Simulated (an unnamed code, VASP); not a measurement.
## Cross-check of TePtS between VASP and the unnamed code

Wanted: the spread between two codes on one cell, functional and k mesh. The structure shown is the start of the unnamed-code relaxation below; VASP solves that cell, so the two are compared at the walk's first step.

Main program and level: unnamed code; plane waves, with VASP 6.6.1 beside it; PBE.

## (1) The structure

The cell holds 3 atoms: 1 Pt, 1 S and 1 Te. Cell: a = 3.811 Å, b = 3.897 Å, c = 30.000 Å, α = 90.0°, β = 90.0°, γ = 119.3°. Vacuum lies along c.

## (2) the unnamed code: relaxation, PBE

The unnamed code runs on its PAW soft_1 files.

The two programs are compared at the cell with which this relaxation starts, whose forces are those of its first step.

File input.yaml:

```yaml
crystal:
  lattice:
    - [3.8106982977, 0.0, 0.0]
    - [-1.9053491489, 3.3991663779, 0.0]
    - [0.0, 0.0, 30.0]
  atoms:
    - { symbol: Pt, position: [-0.0005836105, -0.001167221, 0.3348588351] }
    - { symbol: S, position: [0.3318823161, 0.6637646322, 0.3739041192] }
    - { symbol: Te, position: [0.6687012944, 0.3374025888, 0.2879037124] }
  periodic: [true, true, false]
kpoints:
  mp_grid: { grid: [9, 9, 1] }
hamiltonian:
  xc: pbe
  pseudopotentials: { kind: paw, paw: { folder: soft_1 } }
scf:
  occupations: { method: gaussian, width: 0.02 }
output:
  forces: true
  stress: true
  eigenvalues: true
relax:
  adjacent_minimum: "off"
  f_tol: 0.001
  max_steps: 60
```

On the command line:

```bash
dft run input.yaml --threads 4 --pin off --max-ram 16384MiB --backend cpu --events-out ev --progress --plain --runs-dir out
```

Numbers of over 12 decimals in the logs are rounded to 6 here.

Output:

```text
Warning: output.stress: scf.convergence.dr2_threshold = 1e-9 eV (the default of a walk held to its f_tol) is looser than the 3e-10 eV advised for a printed stress (1e-10 eV for each atom of the cell: 3). What an SCF threshold leaves in a stress goes as its square root, and in the free energy as the threshold itself, and one threshold admits the most on a small cell: [figures from the program's tests cut] Every solve  [...]
Engine: dft, aarch64-unknown-linux-gnu
Pseudopotentials: kind: paw
Pseudopotential: Pt, paw, valence charge 18, recommended cutoff 420 eV (normal), soft_1/Pt.paw
Pseudopotential: S, paw, valence charge 6, recommended cutoff 420 eV (normal), soft_1/S.paw
Pseudopotential: Te, paw, valence charge 16, recommended cutoff 420 eV (normal), soft_1/Te.paw
Functional definition: PBE
  parameter kappa = 0.804
  parameter beta = 0.066725
  exchange = pbe_x(kappa = kappa, mu = beta*pi^2/3)
  correlation = pbe_c(beta = beta)
Crystal: 3 atoms, lattice volume = 388.596 Å³
Basis set: ecut = 420 eV, 7621 PW (Γ), exchange–correlation on 54×54×432 points (8 copies of the dense FFT grid, shifted against one another)
Bands: 24, of which v1, the nominal top of the filled ones, is band 20 counted from 1 (19 counted from 0)
Symmetry: 2 space group operations
Space group: Cm (ITA 8), of the structure as read, at distance tolerance 7.3e-5 Å
k-points: 25 of 81 (time reversal used)
Non-local potential: Pt, projectors of the file, l = 0: 3, l = 1: 2, l = 2: 2, l = 3: 1
Non-local potential: S, projectors of the file, l = 0: 2, l = 1: 2, l = 2: 1
Non-local potential: Te, projectors of the file, l = 0: 2, l = 1: 2, l = 2: 2, l = 3: 1
PAW form: soft (Blöchl's): semilocal exchange-correlation on the pseudo side does not see the compensation charge
PAW one-centre angular grid: Pt, 590 points (default); XC on 64 Gauss nodes
PAW one-centre angular grid: S, 110 points (default); XC on 64 Gauss nodes
PAW one-centre angular grid: Te, 590 points (default); XC on 64 Gauss nodes
Initial density: superposition of atomic densities (neutral atoms: chi_scale 0, normalization atom)
Initial wavefunctions: pseudopotential atomic-orbital guess
Functional: x = pbe(κ = 0.804, μ = 0.219515), c = pbe(β = 0.066725)
SCF iter   1: F=—  HF=-20408.635940 eV  |F-HF|=—  |Δ(HF+E_count)|=         —  Δρ=3.17e-2  dr2=6.00e0  ethr=3.10e-3  ⟨swp⟩=16.6  Hψ=5058  notcnv=0
preconditioner: auto → Resta (q_TF=auto, 1.868 Å⁻¹)  ε∞=2.2  [insulator: Δε(μ)=1.482 eV  Ē_g=8.219 eV  σ=0.020 eV  W_gap=1.00  n_scr=22 (ndim 8)  ℏωp=8.8 eV  f_vac=0.781  D(μ)=0.00/eV (n_scr^D=0)  ε∞_Penn≈2.2  vacuum switching on, ρ_ref=4.9e-3 e/Å³]
SCF iter   2: F=—  HF=-20408.733320 eV  |F-HF|=—  |Δ(HF+E_count)|=   9.74e-2  Δρ=2.60e-2  dr2=1.13e1  ethr=3.10e-3  ⟨swp⟩=5.4  Hψ=1920  notcnv=0
SCF iter   3: F=—  HF=-20407.741140 eV  |F-HF|=—  |Δ(HF+E_count)|=   9.92e-1  Δρ=9.41e-3  dr2=1.26e0  ethr=3.10e-3  ⟨swp⟩=5.0  Hψ=1530  notcnv=0
SCF iter   4: F=—  HF=-20407.636779 eV  |F-HF|=—  |Δ(HF+E_count)|=   1.04e-1  Δρ=7.28e-3  dr2=1.18e-1  ethr=3.10e-3  ⟨swp⟩=3.1  Hψ=1010  notcnv=0
SCF iter   5: F=—  HF=-20407.642207 eV  |F-HF|=—  |Δ(HF+E_count)|=   5.43e-3  Δρ=2.12e-3  dr2=1.98e-1  ethr=2.95e-4  ⟨swp⟩=5.6  Hψ=1470  notcnv=0
SCF iter   6: F=—  HF=-20407.625625 eV  |F-HF|=—  |Δ(HF+E_count)|=   1.66e-2  Δρ=3.50e-4  dr2=2.06e-3  ethr=2.95e-4  ⟨swp⟩=3.6  Hψ=832  notcnv=0
SCF iter   7: F=—  HF=-20407.626552 eV  |F-HF|=—  |Δ(HF+E_count)|=   9.28e-4  Δρ=2.59e-4  dr2=3.17e-4  ethr=5.15e-6  ⟨swp⟩=3.5  Hψ=1507  notcnv=0
SCF iter   8: F=—  HF=-20407.626534 eV  |F-HF|=—  |Δ(HF+E_count)|=   1.80e-5  Δρ=1.59e-4  dr2=8.44e-4  ethr=7.92e-7  ⟨swp⟩=3.2  Hψ=1123  notcnv=0  recentre
SCF iter   9: F=—  HF=-20407.626462 eV  |F-HF|=—  |Δ(HF+E_count)|=   7.24e-5  Δρ=3.91e-5  dr2=5.21e-5  ethr=7.92e-7  ⟨swp⟩=1.8  Hψ=685  notcnv=0
SCF iter  10: F=—  HF=-20407.626571 eV  |F-HF|=—  |Δ(HF+E_count)|=   1.09e-4  Δρ=4.99e-6  dr2=1.02e-7  ethr=1.30e-7  ⟨swp⟩=2.9  Hψ=999  notcnv=0
SCF iter  11: F=—  HF=-20407.626571 eV  |F-HF|=—  |Δ(HF+E_count)|=   2.36e-7  Δρ=3.24e-6  dr2=1.29e-7  ethr=2.50e-10  ⟨swp⟩=14.3  Hψ=4213  notcnv=0
SCF iter  12: F=-20407.626571 eV  HF=-20407.626571 eV  |F-HF|=5.70e-9  |Δ(HF+E_count)|=   2.04e-8  Δρ=8.38e-7  dr2=6.97e-9  ethr=2.50e-10  ⟨swp⟩=4.8  Hψ=2766  notcnv=0
SCF 1 converged in 12 iterations: F = -20407.626571 eV  dr2 = 6.97e-9
  greatest PAW one-centre occupation: 1.000 electrons in one spin orbital (limit 2), on the Pt atom at site 0 (counted from 0), in its partial waves of l = 0
relax step   1: F+E_penalty+E_count = -20407.62657127 eV  Δ(F+E_penalty+E_count) = +0.000e0 eV  max|allowed force component| = 1.312e-1 eV/Å  Δτ_max = 0.0000 Å  (12 SCF iters, dr2 threshold 1.00e-7 eV, accepted)
[...]
relax step   2: F+E_penalty+E_count = -20407.62304743 eV  Δ(F+E_penalty+E_count) = +3.524e-3 eV  max|allowed force component| = 2.856e-1 eV/Å  Δτ_max = 0.0357 Å  (8 SCF iters, dr2 threshold 1.08e-6 eV, rejected (line search))
[...]
relax step   3: F+E_penalty+E_count = -20407.62803601 eV  Δ(F+E_penalty+E_count) = -1.465e-3 eV  max|allowed force component| = 9.286e-3 eV/Å  Δτ_max = 0.0131 Å  (8 SCF iters, dr2 threshold 1.00e-7 eV, accepted)
[...]
relax step   4: F+E_penalty+E_count = -20407.62803913 eV  Δ(F+E_penalty+E_count) = -3.126e-6 eV  max|allowed force component| = 2.131e-4 eV/Å  Δτ_max = 0.0004 Å  (5 SCF iters, dr2 threshold 5.39e-9 eV, accepted)
[...]
relax step   5: F+E_penalty+E_count = -20407.62803913 eV  Δ(F+E_penalty+E_count) = -6.621e-10 eV  max|allowed force component| = 2.107e-4 eV/Å  Δτ_max = 0.0000 Å  (4 SCF iters, accepted)
SCF converged after 4 iterations
Free energy (F): -20407.628039 eV
Harris-Foulkes:  -20407.628039 eV  (|F-HF|=4.73e-11)
Internal energy: -20407.628039 eV  (E = F + TS)
E sigma→0 (E₀):  -20407.628039 eV
Fermi energy:    -5.039625 eV
--- Per-component energies (eV) ---
  E_band       = -1204.846986
  E_kinetic    = 871.089143
  E_local      = -74247.884062  (includes V_loc(G=0)·N_el)
  E_nonlocal   = 303.209593
  E_hartree    = 36522.836326
  E_xc         = -442.174444
  E_vxc        = -453.938400  (∫ρ·V_xc dr)
  E_paw        = -14763.345623  (= ΣΔE_a)
  E_vpaw       = -722.997637  (= ΣTr[D̂ρ^β])
  E_aug_tail   = 0.001195  (compensation charges beyond the density's cutoff)
  E_ewald      = 31348.639832
  E_smearing   = -0.000000  (= −TS)
  E_closure    = 0.000000  (closes the sum)
  Σ components = -20407.628039   (vs F -20407.628039, Δ=0.00e0)
--- Forces (eV/Å), atoms counted from 1 ---
  atom   1  Pt     0.00000000    -0.00021072     0.00020500
  atom   2  S     -0.00000000     0.00015977    -0.00020163
  atom   3  Te    -0.00000000     0.00005103    -0.00000664
  max |Σ_I F_I| component: 3.27e-6 eV/Å
--- 2D stress c σ (N/m, compression-positive) ---
       -0.478608       0.000000       0.000000
        0.000000      -1.865895       0.000000
        0.000000       0.000000       0.000000
  P = ½ c Tr σ = -1.1723 N/m
--- Band table (eV; the first three rows and the last of 25) ---
  k-point 0: bands = [... 16 lower, -7.0787, -5.9887, -5.7960, -5.6393, -2.8500, -2.8008, -1.6596, -0.6209]
  k-point 1: bands = [... 16 lower, -7.3450, -6.1612, -5.6925, -5.6584, -3.6035, -2.9745, -1.3637, -0.3420]
  k-point 2: bands = [... 16 lower, -7.8377, -6.3929, -5.9957, -5.6273, -4.4731, -3.1751, -0.7551, -0.3951]
  k-point 24: bands = [... 16 lower, -7.9751, -7.2954, -7.0985, -5.8730, -4.3715, -3.6128, -0.4623, 0.5001]
--- Relaxed structure (5 steps of the walk, 4 accepted, 0 SCFs on fresh bases) ---
  F+E_penalty+E_count = -20407.62803913 eV   max|allowed force component| = 2.107e-4 eV/Å
  cell:  # Å, volume = 388.5959 Å³
    - [3.8106982977, 2.8026811006741916e-11, 0.0]
    - [-1.905349148875, 3.399166, 0.0]
    - [0.0, 0.0, 30.0]
  atoms:
    - { symbol: Pt, position: [-0.000946142, -0.00189228, 0.334800] }
    - { symbol: S, position: [0.331366, 0.662731, 0.373587] }
    - { symbol: Te, position: [0.669581, 0.339161, 0.288279] }
```

Wall time 33 s (4 threads of Arm Neoverse V1, shared host); peak memory 0.78 GiB.

Reading the cycles: dr2 is the Hartree energy of the density residual (eV), the measure of convergence; HF is the Harris–Foulkes estimate of the energy, which meets the free energy F at convergence.

## (3) VASP: single point, PBE, start cell, pair 1

The same cell, functional, mesh and smearing now go to VASP, with its own data sets.

Lines of VASP's logs that name or quote its potential files are left out.

File INCAR:

```
SYSTEM = TePtS
PREC = Accurate
ENCUT = 400
EDIFF = 1E-06
NELM = 120
ISMEAR = 0
SIGMA = 0.02
LREAL = .FALSE.
ALGO = Normal
GGA = PE
NBANDS = 17
LASPH = .TRUE.
LORBIT = 11
LWAVE = .FALSE.
LCHARG = .FALSE.
ISIF = 2
LDIPOL = .TRUE.
IDIPOL = 3
DIPOL = 0.5 0.5 0.332
LVHAR = .TRUE.
GGA_COMPAT = .FALSE.
EFERMI = MIDGAP
NELMDL = -8
KPAR = 2
```

File POSCAR:

```
TePtS
1.0
    3.8106982977      0.0000000000      0.0000000000
   -1.9053491489      3.3991663779      0.0000000000
    0.0000000000      0.0000000000     30.0000000000
Pt S Te
1 1 1
Direct
    0.9994163275      0.9988326550      0.3348588333
    0.3318822542      0.6637645085      0.3739041333
    0.6687013627      0.3374027254      0.2879037000
```

File KPOINTS:

```
Automatic mesh
0
Gamma
9 9 1
0 0 0
```

The projector-augmented-wave data sets are Pt, S and Te (PBE family, release 64).

On the command line:

```bash
mpirun -np 2 vasp_std
```

Output:

```text
[banner, memory and clock lines left out]
running    2 mpi-ranks, on    1 nodes
 distrk:  each k-point on    1 cores,    2 groups
 distr:  one band on    1 cores,    1 groups

 POSCAR found type information on POSCAR PtS Te
 POSCAR found :  3 types and       3 ions
 LDA part: xc-table for (Slater+PW92), standard interpolation
 POSCAR, INCAR and KPOINTS ok, starting setup
 FFT: planning ... GRIDC
 FFT: planning ... GRID_SOFT
 FFT: planning ... GRID
 WAVECAR not read
 entering main loop
       N       E                     dE             d eps       ncg     rms          rms(c)
DAV:   1     0.158734935750E+03    0.15873E+03   -0.57740E+03   850   0.724E+02
DAV:   2     0.441192156312E+01   -0.15432E+03   -0.14591E+03  1413   0.143E+02
DAV:   3    -0.148384673470E+02   -0.19250E+02   -0.19055E+02  1057   0.653E+01
DAV:   4    -0.152178424805E+02   -0.37938E+00   -0.37880E+00  1185   0.112E+01
DAV:   5    -0.152255678832E+02   -0.77254E-02   -0.77249E-02  1279   0.156E+00
DAV:   6    -0.152257060671E+02   -0.13818E-03   -0.13818E-03  1225   0.167E-01
DAV:   7    -0.152257074821E+02   -0.14150E-05   -0.14149E-05  1336   0.176E-02
DAV:   8    -0.152257074982E+02   -0.16111E-07   -0.16117E-07   903   0.197E-03    0.128E+01
DAV:   9    -0.143798261809E+02    0.84588E+00   -0.57192E+00  1181   0.216E+01    0.861E+00
DAV:  10    -0.142355860374E+02    0.14424E+00   -0.20697E+00  1020   0.114E+01    0.352E+00
DAV:  11    -0.141755435088E+02    0.60043E-01   -0.24588E-01  1163   0.366E+00    0.708E-01
DAV:  12    -0.141732458074E+02    0.22977E-02   -0.40279E-02  1117   0.157E+00    0.415E-01
DAV:  13    -0.141730058635E+02    0.23994E-03   -0.40697E-03  1233   0.410E-01    0.231E-01
DAV:  14    -0.141732079335E+02   -0.20207E-03   -0.99135E-04  1127   0.153E-01    0.126E-01
[...]
DAV:  18    -0.141734181240E+02   -0.50163E-04   -0.77329E-06  1043   0.126E-02    0.922E-03
DAV:  19    -0.141734494129E+02   -0.31289E-04   -0.16593E-06   896   0.513E-03    0.542E-03
DAV:  20    -0.141734891323E+02   -0.39719E-04   -0.38602E-06   859   0.610E-03    0.157E-03
DAV:  21    -0.141734962638E+02   -0.71315E-05   -0.32783E-07   938   0.203E-03    0.128E-03
DAV:  22    -0.141735028581E+02   -0.65943E-05   -0.43646E-07   796   0.166E-03    0.813E-04
DAV:  23    -0.141735053708E+02   -0.25127E-05   -0.10077E-07   861   0.126E-03    0.366E-04
DAV:  24    -0.141735073715E+02   -0.20007E-05   -0.48217E-08   843   0.593E-04    0.166E-04
DAV:  25    -0.141735080774E+02   -0.70593E-06   -0.23886E-08   825   0.379E-04
   1 F= -.14173508E+02 E0= -.14173508E+02  d E =0.000000E+00
```

Parts of OUTCAR (step 3):

```text
ion  position               nearest neighbor table
   1  0.999  0.999  0.335-   2 2.51   2 2.51   2 2.55   3 2.63   3 2.63   3 2.65
   2  0.332  0.664  0.374-   1 2.51   1 2.51   1 2.55
   3  0.669  0.337  0.288-   1 2.63   1 2.63   1 2.65

  LATTYP: Found a base centered orthorhombic cell.
 ALAT       =     3.8106982977
 B/A-ratio  =     1.7840123318
 C/A-ratio  =     7.8725728610

 Subroutine GETGRP returns: Found  2 space group operations
 (whereof  2 operations were pure point group operations)

The static configuration has the point symmetry C_1h.

 Found     25 irreducible k-points:

   k-points           NKPTS =     25   k-points in BZ     NKDIM =     25   number of bands    NBANDS=     17

   dimension x,y,z NGX =    28 NGY =   28 NGZ =  196
   dimension x,y,z NGXF=    56 NGYF=   56 NGZF=  392

   ENCUT  =  400.0 eV  29.40 Ry    5.42 a.u.   6.21  6.35 48.92*2*pi/ulx,y,z

   NELECT =      22.0000    total number of electrons

 k-points in reciprocal lattice and weights: Automatic mesh
   0.00000000  0.00000000  0.00000000       0.012
   0.11111111  0.00000000  0.00000000       0.049
   0.22222222  0.00000000  0.00000000       0.049
   0.33333333  0.00000000  0.00000000       0.049
   0.44444444  0.00000000  0.00000000       0.049
   0.00000000  0.11111111  0.00000000       0.025
   0.11111111  0.11111111  0.00000000       0.049
   0.22222222  0.11111111  0.00000000       0.049
   0.33333333  0.11111111  0.00000000       0.049
[...]
0.00000000  0.44444444  0.00000000       0.025
   0.11111111  0.44444444  0.00000000       0.025

 dipolmoment           0.000000      0.000000      0.106313 electrons x Angstroem

 average (electrostatic) potential at core
       1 -77.6669       2 -94.7220       3 -97.9645

 E-fermi :  -2.9590

 k-point     1 :       0.0000    0.0000    0.0000
  band No.  band energies     occupation
    ...
      7      -6.3564      2.00000
      8      -4.9984      2.00000
      9      -3.8943      2.00000
     10      -3.6844      2.00000
     11      -3.5379      2.00000
     12      -0.7885      0.00000
     13      -0.7179      0.00000
     14       0.4389      0.00000
     15       1.3994      0.00000
     16       1.7815      0.00000
    ...

 k-point     2 :       0.1111    0.0000    0.0000
  band No.  band energies     occupation
    ...
      7      -6.4856      2.00000
      8      -5.2192      2.00000
      9      -4.0156      2.00000
     10      -3.7089      2.00000
     11      -3.5105      2.00000
     12      -1.4829      0.00000
     13      -0.9652      0.00000
     14       0.7469      0.00000
     15       1.6418      0.00000
     16       2.0383      0.00000
    ...

 k-point     3 :       0.2222    0.0000    0.0000
  band No.  band energies     occupation
    ...
      7      -6.6462      2.00000
      8      -5.6706      2.00000
      9      -4.2609      2.00000
     10      -3.9907      2.00000
     11      -3.4730      2.00000
     12      -2.3575      0.00000
     13      -1.1913      0.00000
     14       1.3737      0.00000
     15       1.6036      0.00000
     16       2.2364      0.00000
    ...

  Total       -0.6934166     -1.9294435     -0.3700364      0.0000000     -0.1023773      0.0000000
  in kB       -2.8589501     -7.9550773     -1.5256566      0.0000000     -0.4221007      0.0000000
  external PRESSURE =      -4.1132280 kB  Pullay stress =       0.0000000 kB

  energy-cutoff  :      400.00
  volume of cell :      388.60
      direct lattice vectors                 reciprocal lattice vectors
     3.810698298  0.000000000  0.000000000     0.262419095  0.147094889  0.000000000
    -1.905349149  3.399166378  0.000000000     0.000000000  0.294189777  0.000000000
     0.000000000  0.000000000 30.000000000     0.000000000  0.000000000  0.033333333

 POSITION                                       TOTAL-FORCE (eV/Angst)
 -----------------------------------------------------------------------------------
      1.90535      3.39520     10.04576         0.000000     -0.054898     -0.050433
     -0.00000      2.25625     11.21712         0.000000     -0.009854     -0.108524
      1.90535      1.14689      8.63711        -0.000000      0.064752      0.158957
 -----------------------------------------------------------------------------------
    total drift:                               -0.000000     -0.000210      0.000369

  FREE ENERGIE OF THE ION-ELECTRON SYSTEM (eV)
  ---------------------------------------------------
  free  energy   TOTEN  =       -14.1735080774 eV

  energy  without entropy=      -14.1735080774  energy(sigma->0) =      -14.17350808

 vacuum level on the upper side and lower side of the slab         2.833         1.349

 total charge
# of ion       s       p       d       tot
------------------------------------------
    1        0.655   0.645   7.990   9.291
    2        1.363   2.221   0.000   3.584
    3        1.385   1.908   0.061   3.355
--------------------------------------------------
tot          3.403   4.774   8.051  16.229

[... 3 further parts left out ...]
```

The run ends at a pressure of -0.41 GPa, with forces up to 0.17 eV/Å.

## (4) Differences

Known differences besides the potentials themselves: the unnamed code cuts the interaction across the vacuum, VASP repeats the sheet with a dipole correction (LDIPOL); the data sets hold 40 valence electrons in the unnamed code (on its PAW soft_1 files) and 22 in VASP; the cutoff is 420 eV in the unnamed code and 400 eV in VASP. Total energies have different zeros and are not compared.

Forces (eV/Å; atoms numbered as in POSCAR):

```csv
atom,"unnamed code x, y, z","VASP x, y, z"
Pt1,"0.000, -0.055, -0.049","0.000, -0.055, -0.050"
S2,"0.000, -0.011, -0.082","0.000, -0.010, -0.109"
Te3,"0.000, 0.066, 0.131","0.000, 0.065, 0.159"
```

The forces differ by 13 meV/Å r.m.s., which is 17.7 % of the r.m.s. force of 0.072 eV/Å (both taken over all components). Where the cell holds vacuum, a pressure given here is an average over it and none of the material.

## (5) Other set-ups

Further runs change the set-up of one program: the unnamed code's method, potentials or start, or VASP's data sets, cutoff or form of LDA. The table gives that difference for each run.

```
                                                              run  r.m.s. force difference (meV/Å)
                                                         as above                               13
VASP with the data sets Pt, S and Te_sv_GW and a cutoff of 520 eV                               11
```

## (6) the unnamed code: relaxation, PBE

The two programs are compared at the cell with which this relaxation starts, whose forces are those of its first step.

The structure compared here is the start of the unnamed-code relaxation; VASP solves that cell, so the two are compared at the walk's first step.

input.yaml, the sections that differ from step 2:

```yaml
crystal:
  lattice:
    - [3.9631262297, 0.0, 0.0]
    - [-1.9815631149, 3.300161532, 0.0]
    - [0.0, 0.0, 30.0]
  atoms:
    - { symbol: Pt, position: [0.0009062007, 0.0018124014, 0.3348003279] }
    - { symbol: S, position: [0.3354886278, 0.6709772556, 0.3735863026] }
    - { symbol: Te, position: [0.6636051714, 0.3272103428, 0.2882800362] }
  periodic: [true, true, false]
# kpoints, hamiltonian, scf, output, relax: as in step 2
```

On the command line:

```bash
dft run input.yaml --threads 4 --pin off --max-ram 16384MiB --backend cpu --events-out ev --progress --plain --runs-dir out
```

Output:

```text
[...]
Crystal: 3 atoms, lattice volume = 392.369 Å³
Basis set: ecut = 420 eV, 7725 PW (Γ), exchange–correlation on 54×54×432 points (8 copies of the dense FFT grid, shifted against one another)
Bands: 24, of which v1, the nominal top of the filled ones, is band 20 counted from 1 (19 counted from 0)
Symmetry: 2 space group operations
[...]
F+E_penalty+E_count = -20407.61107862 eV   max|allowed force component| = 4.528e-4 eV/Å
  cell:  # Å, volume = 392.3687 Å³
    - [3.9631262297, 3.0022190766627096e-11, 0.0]
    - [-1.981563114875, 3.300162, 0.0]
    - [0.0, 0.0, 30.0]
  atoms:
    - { symbol: Pt, position: [0.00127839, 0.00255678, 0.334741] }
    - { symbol: S, position: [0.336030, 0.672059, 0.373274] }
    - { symbol: Te, position: [0.662692, 0.325384, 0.288651] }
[key lines of the parts left out:]
SCF converged after 4 iterations
Free energy (F): -20407.611079 eV
Fermi energy:    -5.036707 eV
P = ½ c Tr σ = -1.5362 N/m
```

The job ended after 35 s (4 threads of Arm Neoverse V1, shared host; peak memory 0.77 GiB).

(Part 1 of 2 ends here.)

[Lines on the potential files, build, host, timing and source positions are cut from VASP's logs without a mark.]

[Logs are printed without paths, hosts, clocks, repeated set-up lines and the standing remarks that a program may print on its own settings, such as how far it seeks lower states.]

[Hosts, paths, dates, database ids (printed as entryN), source tags and the programs' standing remarks are cut or masked in the printed files.]

[VASP runs that did not converge can be left out without a line of their own.]
